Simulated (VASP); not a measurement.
These are PBEsol GGA, VASP's PBE PAW potentials (set 64) (plane waves; VASP) values and carry that method's errors.

Input for VASP

**KPOINTS**
```
Automatic mesh
0
Gamma
8 8 5
0 0 0
```

INCAR:
```
! general
SYSTEM  = MnSb
PREC    = Accurate
ENCUT   = 520
LREAL   = F
LASPH   = T

! electronic loop
EDIFF   = 1E-6
NELM    = 100
ALGO    = Normal
LMAXMIX = 4

! smearing
ISMEAR  = 1
SIGMA   = 0.1

! functional
GGA     = PS

! spin
ISPIN   = 2
MAGMOM  = 2*3.6 2*0.0

! ions
IBRION  = 2
NSW     = 60
ISIF    = 3
EDIFFG  = -0.02

! output
LWAVE   = F
LCHARG  = F
LORBIT  = 10
```

### POSCAR
```
MnSb
1.0
  1.9907004547  -3.4479944037   0.0000000000
  1.9907004547   3.4479944037   0.0000000000
  0.0000000000   0.0000000000   5.5310968142
Mn Sb
2 2
Cartesian
  0.0000000000   0.0000000000   2.7655484071
  0.0000000000   0.0000000000   0.0000000000
  1.9907004547   1.1493337666   1.3827742035
  1.9907004547  -1.1493337666   4.1483226107
```

POTCAR, in this order: Mn_pv Sb (PBE.64 set). Program: vasp_std.

The run wrote:

File OSZICAR:
```
       N       E                     dE             d eps       ncg     rms          rms(c)
DAV:   1     0.319609247920E+03    0.31961E+03   -0.18985E+04  3456   0.140E+03
DAV:   2    -0.130226096274E+02   -0.33263E+03   -0.32102E+03  3232   0.391E+02
DAV:   3    -0.301687487145E+02   -0.17146E+02   -0.16622E+02  3720   0.974E+01
DAV:   4    -0.305293358722E+02   -0.36059E+00   -0.35939E+00  3396   0.139E+01
DAV:   5    -0.305367177373E+02   -0.73819E-02   -0.73809E-02  3614   0.229E+00    0.168E+01
DAV:   6    -0.315213488757E+02   -0.98463E+00   -0.31138E+01  3374   0.570E+01    0.188E+01
DAV:   7    -0.284813249845E+02    0.30400E+01   -0.13190E+01  3280   0.399E+01    0.585E+00
DAV:   8    -0.285093471987E+02   -0.28022E-01   -0.68483E-01  3274   0.471E+00    0.238E+00
DAV:   9    -0.284871997505E+02    0.22147E-01   -0.13463E-01  3350   0.310E+00    0.904E-01
DAV:  10    -0.284876599301E+02   -0.46018E-03   -0.95001E-03  3422   0.786E-01    0.511E-01
DAV:  11    -0.284877602171E+02   -0.10029E-03   -0.75872E-04  3490   0.199E-01    0.240E-01
DAV:  12    -0.284877553323E+02    0.48848E-05   -0.32173E-04  3612   0.152E-01    0.111E-01
DAV:  13    -0.284877463941E+02    0.89382E-05   -0.89246E-05  3442   0.720E-02    0.506E-02
DAV:  14    -0.284877495811E+02   -0.31870E-05   -0.94103E-06  3362   0.230E-02    0.189E-02
DAV:  15    -0.284877490986E+02    0.48248E-06   -0.82108E-07  1756   0.908E-03
   1 F= -.28487749E+02 E0= -.28487672E+02  d E =-.284877E+02  mag=     5.7277
       N       E                     dE             d eps       ncg     rms          rms(c)
DAV:   1    -0.287661786136E+02   -0.27843E+00   -0.33855E+00  3248   0.209E+01    0.510E+00
DAV:   2    -0.288380280733E+02   -0.71849E-01   -0.32871E+00  3298   0.199E+01    0.618E+00
DAV:   3    -0.284980690075E+02    0.33996E+00   -0.95920E-01  3298   0.114E+01    0.893E-01
DAV:   4    -0.284959222379E+02    0.21468E-02   -0.48243E-02  3180   0.985E-01    0.543E-01
DAV:   5    -0.284926017156E+02    0.33205E-02   -0.11676E-02  3424   0.102E+00    0.179E-01
DAV:   6    -0.284925978716E+02    0.38440E-05   -0.46323E-04  3274   0.211E-01    0.105E-01
DAV:   7    -0.284925690145E+02    0.28857E-04   -0.64032E-05  3504   0.671E-02    0.292E-02
DAV:   8    -0.284925714265E+02   -0.24120E-05   -0.60342E-06  3260   0.193E-02    0.876E-03
DAV:   9    -0.284925708628E+02    0.56366E-06   -0.79411E-07  1716   0.765E-03
   2 F= -.28492571E+02 E0= -.28493031E+02  d E =-.482176E-02  mag=     5.5962
       N       E                     dE             d eps       ncg     rms          rms(c)
DAV:   1    -0.284991997510E+02   -0.66283E-02   -0.78648E-02  3248   0.323E+00    0.785E-01
DAV:   2    -0.285013049676E+02   -0.21052E-02   -0.79712E-02  3320   0.316E+00    0.965E-01
DAV:   3    -0.284928754396E+02    0.84295E-02   -0.22738E-02  3292   0.170E+00    0.112E-01
DAV:   4    -0.284928083335E+02    0.67106E-04   -0.10374E-03  3224   0.155E-01    0.841E-02
DAV:   5    -0.284927371725E+02    0.71161E-04   -0.24081E-04  3440   0.149E-01    0.206E-02
DAV:   6    -0.284927362313E+02    0.94122E-06   -0.72207E-06  3206   0.207E-02
   3 F= -.28492736E+02 E0= -.28493112E+02  d E =-.498713E-02  mag=     5.6135
       N       E                     dE             d eps       ncg     rms          rms(c)
DAV:   1    -0.284999527126E+02   -0.72155E-02   -0.15311E-01  3246   0.316E+00    0.663E-01
DAV:   2    -0.284973817290E+02    0.25710E-02   -0.31742E-02  3424   0.190E+00    0.616E-01
DAV:   3    -0.284942446014E+02    0.31371E-02   -0.10644E-02  3290   0.119E+00    0.216E-01
DAV:   4    -0.284937751276E+02    0.46947E-03   -0.12771E-03  3310   0.210E-01    0.877E-02
DAV:   5    -0.284937449557E+02    0.30172E-04   -0.15160E-04  3316   0.110E-01    0.354E-02
DAV:   6    -0.284937445977E+02    0.35796E-06   -0.17283E-05  3372   0.337E-02    0.152E-02
DAV:   7    -0.284937462251E+02   -0.16274E-05   -0.16740E-06  2488   0.103E-02    0.721E-03
DAV:   8    -0.284937466682E+02   -0.44303E-06   -0.19302E-07  1610   0.405E-03
   4 F= -.28493747E+02 E0= -.28494099E+02  d E =-.101044E-02  mag=     5.6225
       N       E                     dE             d eps       ncg     rms          rms(c)
DAV:   1    -0.285031696059E+02   -0.94234E-02   -0.22238E-01  3244   0.380E+00    0.798E-01
DAV:   2    -0.284995174252E+02    0.36522E-02   -0.46203E-02  3432   0.229E+00    0.750E-01
DAV:   3    -0.284949073624E+02    0.46101E-02   -0.15452E-02  3300   0.144E+00    0.261E-01
DAV:   4    -0.284942097505E+02    0.69761E-03   -0.18873E-03  3316   0.256E-01    0.106E-01
DAV:   5    -0.284941683161E+02    0.41434E-04   -0.21948E-04  3318   0.132E-01    0.436E-02
DAV:   6    -0.284941673594E+02    0.95670E-06   -0.26053E-05  3398   0.415E-02    0.186E-02
DAV:   7    -0.284941694333E+02   -0.20738E-05   -0.25825E-06  2680   0.129E-02    0.886E-03
DAV:   8    -0.284941699822E+02   -0.54891E-06   -0.25535E-07  1592   0.486E-03
   5 F= -.28494170E+02 E0= -.28494512E+02  d E =-.143375E-02  mag=     5.6337
```

**OUTCAR**
```
------------------------ aborting loop because EDIFF is reached ----------------------------------------
  FORCE on cell =-STRESS in cart. coord.  units (eV):
  Direction    XX          YY          ZZ          XY          YZ          ZX
  --------------------------------------------------------------------------------------
  Total        0.0134257      0.0134257      0.0193555      0.0000000     -0.0000000      0.0000000
  in kB        0.2869797      0.2869797      0.4137321      0.0000000     -0.0000000      0.0000000
  external PRESSURE =       0.3292305 kB  Pullay stress =       0.0000000 kB
  volume of cell :       74.95
      direct lattice vectors                 reciprocal lattice vectors
     1.993151691 -3.452240069  0.000000000     0.250858980 -0.144833497  0.000000000
     1.993151691  3.452240069 -0.000000000     0.250858980  0.144833497  0.000000000
    -0.000000000 -0.000000000  5.446579094     0.000000000  0.000000000  0.183601483
 POSITION                                       TOTAL-FORCE (eV/Angst)
 -----------------------------------------------------------------------------------
     -0.00000     -0.00000      2.72329         0.000000     -0.000000     -0.000000
      0.00000      0.00000     -0.00000         0.000000     -0.000000     -0.000000
      1.99315      1.15075      1.36164         0.000000      0.000000      0.000000
      1.99315     -1.15075      4.08493        -0.000000      0.000000     -0.000000
 -----------------------------------------------------------------------------------
    total drift:                                0.000000      0.000000      0.000000
  FREE ENERGIE OF THE ION-ELECTRON SYSTEM (eV)
  ---------------------------------------------------
  free  energy   TOTEN  =       -28.4941699822 eV

  energy  without entropy=      -28.4951952085  energy(sigma->0) =      -28.49451172

 total charge

# of ion       s       p       d       tot
------------------------------------------
    1        0.301   6.266   5.144  11.711
    2        0.301   6.266   5.144  11.711
    3        1.122   1.317   0.063   2.502
    4        1.122   1.317   0.063   2.502
--------------------------------------------------
tot          2.846  15.166  10.414  28.426

 magnetization (x)

# of ion       s       p       d       tot
------------------------------------------
    1        0.028   0.027   2.796   2.851
    2        0.028   0.027   2.796   2.851
    3       -0.005  -0.112   0.006  -0.111
    4       -0.005  -0.112   0.006  -0.111
--------------------------------------------------
tot          0.045  -0.170   5.605   5.480

 reached required accuracy - stopping structural energy minimisation
```
(Selected blocks of OUTCAR.)

### CONTCAR
```
MnSb
   1.00000000000000
     1.9931516907200224   -3.4522400692925719    0.0000000000000000
     1.9931516907200224    3.4522400692925719   -0.0000000000000000
    -0.0000000000000000   -0.0000000000000000    5.4465790939517493
  Mn              Sb
     2     2
Direct
     0.0000000000000000    0.0000000000000000    0.5000000000000000
     0.0000000000000000    0.0000000000000000    0.0000000000000000
     0.3333330000000032    0.6666669999999968    0.2500000000000000
     0.6666669999999968    0.3333330000000032    0.7500000000000000
```

File OUTCAR:
```
 val. band max:        9.1991116707   @ k =   0.1250   0.1250   0.0000

 cond. band min:       9.2292583281   @ k =   0.2500   0.1250   0.4000


 Fermi energy:         9.2126036017

 spin component 1

 k-point     1 :       0.0000    0.0000    0.0000
  band No.  band energies     occupation
      1     -40.2540      1.00000
      2     -40.2540      1.00000
      3     -40.2382      1.00000
      4     -40.2382      1.00000
      5     -40.0123      1.00000
      6     -39.8554      1.00000
      7      -3.2925      1.00000
      8       0.4913      1.00000
      9       2.9539      1.00000
     10       5.0151      1.00000
     11       5.0151      1.00000
     12       5.9121      1.00000
     13       6.3151      1.00000
     14       6.3151      1.00000
     15       6.7469      1.00000
     16       6.7469      1.00000
     17       7.7456      1.00000
     18       7.7456      1.00000
     19       9.4324     -0.00401
     20       9.8153     -0.00000
     21       9.8153     -0.00000
     22      12.0687      0.00000
     23      12.0687      0.00000
     24      12.3288      0.00000
     25      12.4112      0.00000
     26      15.0511      0.00000

 k-point     2 :       0.1250    0.0000    0.0000
  band No.  band energies     occupation
      1     -40.2546      1.00000
      2     -40.2542      1.00000
      3     -40.2386      1.00000
      4     -40.2383      1.00000
      5     -40.0121      1.00000
      6     -39.8554      1.00000
      7      -3.1038      1.00000
      8       0.4707      1.00000
      9       3.1710      1.00000
     10       5.0060      1.00000
     11       5.0744      1.00000
     12       5.8451      1.00000
     13       6.1903      1.00000
     14       6.2369      1.00000
     15       6.6116      1.00000
     16       6.7963      1.00000
     17       7.7134      1.00000
     18       7.7450      1.00000
     19       8.7193      1.00000
     20       9.3078     -0.01945
...
```

The moments were started parallel, and other spin orders were not tried in this run. Unless said otherwise, spin-orbit coupling is left out, though it shifts the bands of the heavy elements here.

The compound is MnSb in the NiAs type structure. This run relaxes it. Symmetry was kept, so distortions that lower it aren't found. The start is the result of an earlier pass.
